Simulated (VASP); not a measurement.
# EuHg2 (P6/mmm) in VASP: a series of runs

Runs on EuHg2. Level: PBEsol. Tasks: single point.

Everything below comes from runs of VASP 6.6.1. Logs are shortened: lines on timing, memory, paths and dates and some standing lists are left out, and cuts for length are marked.

## (1) The cell of the first run

It takes space group P6/mmm (No. 191, hexagonal). Conventional cell: a = 4.921 Å, b = 4.921 Å, c = 3.445 Å, α = 90.00°, β = 90.00°, γ = 120.00°. Eu (site symmetry 6/mmm) has 12 Hg at 3.32 Å and 2 Eu at 3.44 Å within 4.4 Å. Hg (site symmetry -6m2) has 5 Hg at 2.84 to 3.44 Å and 6 Eu at 3.32 Å within 3.7 Å.

## (2) Single point, PBEsol, collinear spin, ferromagnetic start (24.08 Å³/atom)

File INCAR:

```
PREC = Accurate
ENCUT = 520
EDIFF = 1E-7
ISMEAR = 0
SIGMA = 0.05
LREAL = F
LASPH = T
NELM = 150
ALGO = Normal
ISIF = 2
LWAVE = F
LCHARG = F
ISPIN = 2
MAGMOM = 7.47 0 0
LORBIT = 11
LMAXMIX = 6
GGA = PS
NBANDS = 32
```

File KPOINTS:

```
Automatic mesh
0
Gamma
  8 8 6
```

File POSCAR:

```
EuHg2
1.0
    4.9212386603      0.0000000000      0.0000000000
   -2.4606193301      4.2619176979      0.0000000000
    0.0000000000      0.0000000000      3.4447913539
Eu Hg
1 2
Direct
    0.0000000000      0.0000000000      0.0000000000
    0.3333333333      0.6666666667      0.5000000000
    0.6666666667      0.3333333333      0.5000000000
```

Potentials or basis: VASP PAW PBE potentials, release 64 (Eu, Hg).

Launch:

```console
$ cat potpaw_PBE.64/Eu/POTCAR potpaw_PBE.64/Hg/POTCAR > POTCAR
$ mpirun -np 1 vasp_std > vasp.out
```

OUTCAR:

```text
PREC = Accurate
   ENCUT = 520
   EDIFF = 1E-7
   ISMEAR = 0
   LREAL = F
   LASPH = T
   NELM = 150
   ISIF = 2
   ISPIN = 2
   LORBIT = 11
   GGA = PS

 ion  position               nearest neighbor table
   1  0.000  0.000  0.000-   2 3.32   3 3.32   2 3.32   3 3.32   2 3.32   2 3.32   3 3.32   3 3.32
                             3 3.32   3 3.32   2 3.32   2 3.32
   2  0.333  0.667  0.500-   3 2.84   3 2.84   3 2.84   1 3.32   1 3.32   1 3.32   1 3.32   1 3.32
                             1 3.32
   3  0.667  0.333  0.500-   2 2.84   2 2.84   2 2.84   1 3.32   1 3.32   1 3.32   1 3.32   1 3.32
                             1 3.32

  LATTYP: Found a hexagonal cell.
 ALAT       =     4.9212386603
 C/A-ratio  =     0.6999846160

  Lattice vectors:

 A1 = (   4.9212386603,   0.0000000000,   0.0000000000)
 A2 = (  -2.4606193301,   4.2619176979,   0.0000000000)
 A3 = (   0.0000000000,   0.0000000000,   3.4447913539)

Analysis of symmetry for initial positions (statically):
=====================================================================
 Subroutine PRICEL returns:
 Original cell was already a primitive cell.

 Routine SETGRP: Setting up the symmetry group for a
 hexagonal supercell.

 Subroutine GETGRP returns: Found 24 space group operations
 (whereof 24 operations were pure point group operations)
 out of a pool of 24 trial point group operations.

The static configuration has the point symmetry D_6h.

Analysis of symmetry for dynamics (positions and initial velocities):
=====================================================================
 Subroutine PRICEL returns:
 Original cell was already a primitive cell.

 Routine SETGRP: Setting up the symmetry group for a
 hexagonal supercell.

 Subroutine GETGRP returns: Found 24 space group operations
 (whereof 24 operations were pure point group operations)
 out of a pool of 24 trial point group operations.

The dynamic configuration has the point symmetry D_6h.

Analysis of structural, dynamic, and magnetic symmetry:
=====================================================================
 Subroutine PRICEL returns:
 Original cell was already a primitive cell.

 Routine SETGRP: Setting up the symmetry group for a
 hexagonal supercell.

 Subroutine GETGRP returns: Found 24 space group operations
 (whereof 24 operations were pure point group operations)
 out of a pool of 24 trial point group operations.

[... 127 lines left out ...]
   GGA     = PS    functional components
   LHFCALC =     F    Hartree Fock is set to
   AEXX    =    0.0000 exact exchange contribution
   IVDW    =     0    specifies the selected vdW correction
   LEPSILON=     F    determine dielectric tensor
   LRPA    =     F    only Hartree local field effects (RPA)
 spin polarized calculation
 Gauss-broadening in eV      SIGMA  =   0.05
  energy-cutoff  :      520.00
  volume of cell :       72.25
 maximum number of plane-waves:      1972
 NGX is ok and might be reduce to    40
   NGX = 19   NGY = 19   NGZ = 13

 number of electron      40.9999996 magnetization       6.9163708

 Free energy of the ion-electron system (eV)
  ---------------------------------------------------
  ext. energy  EPLUGINS =         0.00000000
  ---------------------------------------------------
  free energy    TOTEN  =       -14.53265177 eV

  energy without entropy =      -14.52911360  energy(sigma->0) =      -14.53088268

 E-fermi :   3.5298     XC(G=0): -11.1413

 val. band max:        3.5234810633   @ k =   0.1250   0.0000   0.1667
 cond. band min:       3.5569144411   @ k =   0.0000   0.0000   0.1667
 fundamental gap:      0.0334333778
 Fermi energy:         3.5297812601

 spin component 1

 k-point     1 :       0.0000    0.0000    0.0000
  band No.  band energies     occupation
      1     -37.8656      1.00000
      2     -16.6378      1.00000
      3     -16.6378      1.00000
      4     -16.3448      1.00000
      5      -5.3527      1.00000
      6      -4.4744      1.00000
[... 829 lines left out ...]
     31       9.5519      0.00000
     32      10.7083      0.00000

 [... further k-points ...]

 spin component 2

 k-point     1 :       0.0000    0.0000    0.0000
  band No.  band energies     occupation
      1     -34.8342      1.00000
      2     -14.4544      1.00000
      3     -14.4544      1.00000
      4     -14.0524      1.00000
      5      -5.2481      1.00000
      6      -4.4423      1.00000
[... 829 lines left out ...]
     31      10.3532      0.00000
     32      11.3840      0.00000

 [... further k-points ...]

------------------------ aborting loop because EDIFF is reached ----------------------------------------

  FORCE on cell =-STRESS in cart. coord.  units (eV):
  Direction    XX          YY          ZZ          XY          YZ          ZX
  --------------------------------------------------------------------------------------
  -------------------------------------------------------------------------------------
  Total        0.9377133      0.9377133      0.7754552      0.0000000      0.0000000     -0.0000000
  in kB       20.7940096     20.7940096     17.1958993      0.0000000      0.0000000     -0.0000000
  external PRESSURE =      19.5946395 kB  Pullay stress =       0.0000000 kB

 VOLUME and BASIS-vectors are now :
 -----------------------------------------------------------------------------
  energy-cutoff  :      520.00
  volume of cell :       72.25
      direct lattice vectors                 reciprocal lattice vectors
     4.921238660  0.000000000  0.000000000     0.203200875  0.117318080  0.000000000
    -2.460619330  4.261917698  0.000000000     0.000000000  0.234636159  0.000000000
     0.000000000  0.000000000  3.444791354     0.000000000  0.000000000  0.290293344

 POSITION                                       TOTAL-FORCE (eV/Angst)
 -----------------------------------------------------------------------------------
      0.00000      0.00000      0.00000         0.000000      0.000000     -0.000000
     -0.00000      2.84128      1.72240         0.000000      0.000000      0.000000
      2.46062      1.42064      1.72240        -0.000000      0.000000     -0.000000
 -----------------------------------------------------------------------------------
    total drift:                                0.000000     -0.000000      0.000000

  FREE ENERGIE OF THE ION-ELECTRON SYSTEM (eV)
  ---------------------------------------------------
  free  energy   TOTEN  =       -14.5326517693 eV

  energy  without entropy=      -14.5291135960  energy(sigma->0) =      -14.53088268

 total charge

# of ion       s       p       d       f       tot
--------------------------------------------------
    1        2.048   5.706   0.373   6.593  14.719
    2        0.870   0.462   9.246   0.000  10.579
    3        0.870   0.462   9.246   0.000  10.579
--------------------------------------------------
tot          3.788   6.631  18.866   6.593  35.877

 magnetization (x)

# of ion       s       p       d       f       tot
--------------------------------------------------
    1       -0.004  -0.097   0.094   6.564   6.557
    2       -0.014   0.003   0.002   0.000  -0.009
    3       -0.014   0.003   0.002   0.000  -0.009
--------------------------------------------------
tot         -0.032  -0.091   0.097   6.564   6.539
```

stdout:

```text
POSCAR found type information on POSCAR EuHg
 POSCAR found :  2 types and       3 ions
 scaLAPACK will be used
 -----------------------------------------------------------------------------
|                                                                             |
|                                                                             |
|     You enforced a specific xc type in the INCAR file but a different       |
|     I HOPE YOU KNOW WHAT YOU ARE DOING!                                     |
|                                                                             |
 -----------------------------------------------------------------------------

 LDA part: xc-table for (Slater+PW92), standard interpolation
 POSCAR, INCAR and KPOINTS ok, starting setup
 FFT: planning ... GRIDC
 FFT: planning ... GRID_SOFT
 FFT: planning ... GRID
 WAVECAR not read
 entering main loop
```

It took 2 min on 1 thread of Intel Xeon 6975P-C (Granite Rapids), shared host; peak memory 0.34 GiB.

What came out:

- Free energy: -14.5327 eV
- Pressure: 2.0 GPa
- Net moment: 6.92 μB per cell
- Site moments: Eu +6.56; Hg -0.01 μB
- Valence electrons inside the program's atomic spheres: Eu 14.72; Hg 10.58

Stress tensor (GPa, compression positive):
```
2.08 0.00 0.00
0.00 2.08 0.00
0.00 0.00 1.72
```

Levels at points of the mesh, in eV from the Fermi level:
Spin up:
```csv
k point,band 21,band 22,band 23,band 24,band 25,band 26,band 27,band 28
"(0.00, 0.00, 0.00)",-0.31,-0.30,-0.28,-0.28,0.09,0.62,4.61,4.61
"(0.50, 0.00, 0.00)",-0.31,-0.31,-0.29,-0.26,0.18,1.97,2.66,3.33
"(0.00, 0.00, 0.50)",-0.29,-0.26,-0.26,1.31,1.31,2.47,3.12,3.12
"(0.50, 0.00, 0.50)",-0.35,-0.31,-0.27,-0.26,-0.24,0.05,3.74,3.75
```
Spin down:
| k point | band 13 | band 14 | band 15 | band 16 | band 17 | band 18 | band 19 | band 20 | band 21 | band 22 |
| --- | --- | --- | --- | --- | --- | --- | --- | --- | --- | --- |
| (0.00, 0.00, 0.00) | -7.20 | -6.70 | -6.70 | -0.48 | -0.48 | -0.06 | 1.12 | 3.95 | 3.95 | 4.08 |
| (0.50, 0.00, 0.00) | -6.58 | -6.52 | -5.45 | -5.23 | -0.07 | 0.44 | 2.69 | 3.40 | 4.05 | 4.05 |
| (0.00, 0.00, 0.50) | -6.86 | -6.23 | -4.73 | -2.97 | 1.97 | 1.97 | 2.47 | 2.53 | 2.53 | 3.08 |
| (0.50, 0.00, 0.50) | -6.45 | -6.22 | -4.31 | -2.62 | -0.84 | -0.29 | -0.27 | 3.94 | 4.13 | 4.18 |

Caveat: the PAW data sets were made with another functional, which shifts forces and pressure a little; spin-orbit coupling is left out, which moves the levels of the heavy elements; semilocal functionals describe open f shells poorly, which spoils levels, moments and volumes.

## (3) Single point, PBEsol, collinear spin, ferromagnetic start (24.59 Å³/atom)

This run uses another cell than the first one, of 24.59 Å³/atom.

File INCAR:

```
SYSTEM = EuHg2
PREC = Accurate
ENCUT = 520
EDIFF = 1E-7
ISMEAR = 0
SIGMA = 0.05
LREAL = .FALSE.
LASPH = .TRUE.
NELM = 150
ALGO = Normal
ISIF = 2
LWAVE = .FALSE.
LCHARG = .FALSE.
ISPIN = 2
MAGMOM = 7.48 0 0
LORBIT = 11
LMAXMIX = 6
GGA = PS
NBANDS = 32
```

File KPOINTS:

```
Automatic mesh
0
G
  8 8 6
  0 0 0
```

File POSCAR:

```
EuHg2
1.0
    4.9323257677      0.0000000000      0.0000000000
   -2.4661628838      4.2715194146      0.0000000000
    0.0000000000      0.0000000000      3.5007662499
Eu Hg
1 2
Direct
    0.0000000000      0.0000000000      0.0000000000
    0.3333333333      0.6666666667      0.5000000000
    0.6666666667      0.3333333333      0.5000000000
```

Potentials or basis: VASP PAW PBE potentials, release 64 (Eu, Hg).

Launch:

```console
$ cat potpaw_PBE.64/Eu/POTCAR potpaw_PBE.64/Hg/POTCAR > POTCAR
$ mpirun -np 1 vasp_std > vasp.out
```

OUTCAR:

```text
SYSTEM = EuHg2
   PREC = Accurate
   ENCUT = 520
   EDIFF = 1E-7
   ISMEAR = 0
   LREAL = .FALSE.
   LASPH = .TRUE.
   NELM = 150
   ISIF = 2
   ISPIN = 2
   LORBIT = 11
   GGA = PS

 ion  position               nearest neighbor table
   1  0.000  0.000  0.000-   2 3.34   3 3.34   2 3.34   3 3.34   3 3.34   3 3.34   2 3.34   2 3.34
                             3 3.34   3 3.34   2 3.34   2 3.34
   2  0.333  0.667  0.500-   3 2.85   3 2.85   3 2.85   1 3.34   1 3.34   1 3.34   1 3.34   1 3.34
                             1 3.34
   3  0.667  0.333  0.500-   2 2.85   2 2.85   2 2.85   1 3.34   1 3.34   1 3.34   1 3.34   1 3.34
                             1 3.34

  LATTYP: Found a hexagonal cell.
 ALAT       =     4.9323257677
 C/A-ratio  =     0.7097597391

  Lattice vectors:

 A1 = (   4.9323257677,   0.0000000000,   0.0000000000)
 A2 = (  -2.4661628838,   4.2715194146,   0.0000000000)
[... 1885 lines left out ...]

 [... further k-points ...]

------------------------ aborting loop because EDIFF is reached ----------------------------------------

  FORCE on cell =-STRESS in cart. coord.  units (eV):
  Direction    XX          YY          ZZ          XY          YZ          ZX
  --------------------------------------------------------------------------------------
  -------------------------------------------------------------------------------------
  Total        0.5095248      0.5095248      0.3615528      0.0000000     -0.0000000      0.0000000
  in kB       11.0682417     11.0682417      7.8538947      0.0000000     -0.0000000      0.0000000
  external PRESSURE =       9.9967927 kB  Pullay stress =       0.0000000 kB

 VOLUME and BASIS-vectors are now :
 -----------------------------------------------------------------------------
  energy-cutoff  :      520.00
  volume of cell :       73.76
      direct lattice vectors                 reciprocal lattice vectors
     4.932325768  0.000000000  0.000000000     0.202744110  0.117054367  0.000000000
    -2.466162884  4.271519415  0.000000000     0.000000000  0.234108733  0.000000000
     0.000000000  0.000000000  3.500766250     0.000000000  0.000000000  0.285651748

 POSITION                                       TOTAL-FORCE (eV/Angst)
 -----------------------------------------------------------------------------------
      0.00000      0.00000      0.00000        -0.000000      0.000000     -0.000000
     -0.00000      2.84768      1.75038         0.000000      0.000000      0.000000
      2.46616      1.42384      1.75038        -0.000000      0.000000     -0.000000
 -----------------------------------------------------------------------------------
    total drift:                                0.000000     -0.000000      0.000000

  FREE ENERGIE OF THE ION-ELECTRON SYSTEM (eV)
  ---------------------------------------------------
  free  energy   TOTEN  =       -14.5459753342 eV

  energy  without entropy=      -14.5424713650  energy(sigma->0) =      -14.54422335

 total charge

# of ion       s       p       d       f       tot
--------------------------------------------------
    1        2.047   5.707   0.354   6.601  14.709
    2        0.869   0.453   9.247   0.000  10.569
    3        0.869   0.453   9.247   0.000  10.569
--------------------------------------------------
tot          3.784   6.614  18.847   6.601  35.846

 magnetization (x)

# of ion       s       p       d       f       tot
--------------------------------------------------
    1       -0.005  -0.096   0.090   6.575   6.564
    2       -0.014   0.008   0.001   0.000  -0.005
    3       -0.014   0.008   0.001   0.000  -0.005
--------------------------------------------------
tot         -0.033  -0.080   0.093   6.575   6.555
```

Run time: 2.1 min. Hardware: 1 thread of Intel Xeon 6975P-C (Granite Rapids), shared host; peak memory 0.35 GiB.

What came out:

```yaml
Free_energy: -14.5460 eV
Pressure: 1.0 GPa
Net_moment: 6.95 μB per cell
Site_moments: Eu +6.56; Hg -0.01 μB
Valence_electrons_inside_the_program's_atomic_spheres: Eu 14.71; Hg 10.57
```

Stress tensor (GPa, compression positive):
```
1.11 0.00 0.00
0.00 1.11 0.00
0.00 0.00 0.79
```

Caveat: the PAW data sets were made with another functional, which shifts forces and pressure a little; spin-orbit coupling is left out, which moves the levels of the heavy elements; semilocal functionals describe open f shells poorly, which spoils levels, moments and volumes. The state reached can hang on the start; a lower one may exist.

## (4) Single point, PBEsol, collinear spin, ferromagnetic start (25.59 Å³/atom)

This run uses another cell than the first one, of 25.59 Å³/atom.

File INCAR:

```
ALGO = Normal
EDIFF = 1E-6
ENCUT = 520
GGA = PS
ISIF = 2
ISMEAR = 0
ISPIN = 2
LASPH = T
LCHARG = F
LMAXMIX = 6
LORBIT = 11
LREAL = F
LWAVE = F
MAGMOM = 7.48 0 0
NBANDS = 32
NELM = 150
PREC = Accurate
SIGMA = 0.05
```

File KPOINTS:

```
k-points
0
Gamma
  8 8 6
```

File POSCAR:

```
EuHg2
1.0
    4.9659226752      0.0000000000      0.0000000000
   -2.4829613376      4.3006151900      0.0000000000
    0.0000000000      0.0000000000      3.5945192160
Eu Hg
1 2
Direct
    0.0000000000      0.0000000000      0.0000000000
    0.3333333333      0.6666666667      0.5000000000
    0.6666666667      0.3333333333      0.5000000000
```

Launch:

```console
$ cat potpaw_PBE.64/Eu/POTCAR potpaw_PBE.64/Hg/POTCAR > POTCAR
$ mpirun -np 1 vasp_std > vasp.out
```

Run time: 1.9 min. Hardware: 1 thread of Intel Xeon 6975P-C (Granite Rapids), shared host; peak memory 0.35 GiB.

It converged, with:

| Item | Value |
| --- | --- |
| Free energy | -14.5480 eV |
| Pressure | -0.8 GPa |
| Band gap on the k mesh | zero (filled and empty bands overlap) |
| Net moment | 6.99 μB per cell |
| Site moments | Eu +6.58; Hg -0.00 μB |
| Valence electrons inside the program's atomic spheres | Eu 14.69; Hg 10.55 |

Stress tensor (GPa, compression positive):
```
-0.76  0.00  0.00
 0.00 -0.76  0.00
 0.00  0.00 -0.96
```

Levels at points of the mesh, in eV from the Fermi level:
Spin up:
```tsv
k point	band 20	band 21	band 22	band 23	band 24	band 25	band 26	band 27	band 28	band 29
(0.00, 0.00, 0.00)	-0.41	-0.33	-0.31	-0.29	-0.29	0.23	0.55	4.22	4.22	4.85
(0.50, 0.00, 0.00)	-0.33	-0.32	-0.30	-0.28	-0.25	0.17	2.06	2.66	2.87	4.31
(0.00, 0.00, 0.50)	-0.40	-0.30	-0.27	-0.27	1.35	1.35	2.07	2.88	2.88	3.24
(0.50, 0.00, 0.50)	-0.43	-0.35	-0.32	-0.29	-0.28	-0.27	0.00	3.53	3.58	3.86
```
Spin down:
| k point | band 15 | band 16 | band 17 | band 18 | band 19 | band 20 |
| --- | --- | --- | --- | --- | --- | --- |
| (0.00, 0.00, 0.00) | -6.70 | -0.28 | -0.28 | -0.05 | 1.18 | 3.90 |
| (0.50, 0.00, 0.00) | -5.28 | -5.20 | -0.04 | 0.42 | 2.79 | 3.44 |
| (0.00, 0.00, 0.50) | -5.01 | -2.87 | 2.01 | 2.01 | 2.07 | 2.49 |
| (0.50, 0.00, 0.50) | -4.45 | -2.84 | -0.73 | -0.26 | -0.26 | 3.76 |

Caveat: the PAW data sets were made with another functional, which shifts forces and pressure a little; spin-orbit coupling is left out, which moves the levels of the heavy elements; semilocal functionals describe open f shells poorly, which spoils levels, moments and volumes.

## (5) Summary

```tsv
cell	gap on the mesh (eV)	pressure (GPa)	moment (μB)
a = 4.921, b = 4.921, c = 3.445 Å, angles 90.0, 90.0, 120.0°, 3 atoms	none	2.0	6.92
a = 4.932, b = 4.932, c = 3.501 Å, angles 90.0, 90.0, 120.0°, 3 atoms	none	1.0	6.95
a = 4.966, b = 4.966, c = 3.595 Å, angles 90.0, 90.0, 120.0°, 3 atoms	none	-0.8	6.99
```

Alike in all rows: task single point; level PBEsol; potentials or basis VASP PAW PBE potentials, release 64 (Eu, Hg); spin collinear, ferromagnetic start; k mesh 8 × 8 × 6; cutoff (eV) 520; smearing gaussian 0.05 eV.

Caveats: the PAW data sets were made with another functional, which shifts forces and pressure a little; spin-orbit coupling is left out, which moves the levels of the heavy elements; semilocal functionals describe open f shells poorly, which spoils levels, moments and volumes.

Absolute energies hang on the potentials; compare differences alone.

The gap in the log of VASP goes by the Fermi energy; the results here count the filled bands.